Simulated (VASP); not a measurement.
HgTe (zinc blende) is relaxed at rising pressure, each step from the one before. Symmetry mostly holds the structure type, and other phases were not tried. The mesh follows the cell, and a change of mesh leaves a small step in the series.

Here is the system:

```cif
data_Hg4Te4
_chemical_formula_sum 'Hg4 Te4'
_space_group_name_H-M_alt 'F-43m'
_space_group_IT_number 216
_space_group_name_Hall 'F -4 2 3'
_cell_length_a 6.51540
_cell_length_b 6.51540
_cell_length_c 6.51540
_cell_angle_alpha 90.000
_cell_angle_beta 90.000
_cell_angle_gamma 90.000
loop_
_atom_site_label
_atom_site_type_symbol
_atom_site_symmetry_multiplicity
_atom_site_Wyckoff_symbol
_atom_site_fract_x
_atom_site_fract_y
_atom_site_fract_z
_atom_site_occupancy
Hg1 Hg 4 a 0.00000 0.00000 0.00000 1
Te1 Te 4 d 0.75000 0.75000 0.75000 1
```
(The calculation used a cell of 2 atoms; values per cell refer to that cell.)

All values below come from PBEsol GGA, VASP's PBE PAW potentials (set 64) (plane waves; VASP). Run with 500 eV cut-off, 10×10×10 Γ-centred mesh, first-order Methfessel-Paxton smearing of 0.10 eV (at 45 GPa, Gaussian smearing of 0.05 eV), potentials Hg Te.

Unless said otherwise, spin-orbit coupling is left out, though it shifts the bands of the heavy elements here.

```tsv
P (GPa)	V (Å³/atom)	H − H(0) (eV/atom)	space group	gap on the mesh (eV)	k-mesh
0	34.57	0.000	F-43m	0.00	10×10×10
5	?	?	F-43m	0.00	10×10×10
10	29.52	1.978	F-43m	0.00	10×10×10
20	26.92	3.734	F-43m	0.00	11×11×11
30	25.20	5.358	F-43m	0.00	11×11×11
45	?	?	F-43m	0.16	8×8×8
```

Question: Complete the blanks.

Answer: 
- 45, V (Å³/atom): 23.37
- 45, H − H(0) (eV/atom): 7.631
- 5, V (Å³/atom): 31.51
- 5, H − H(0) (eV/atom): 1.027

Pressures at which the relaxation failed are left out.

The compound is HgTe in the zinc blende structure.
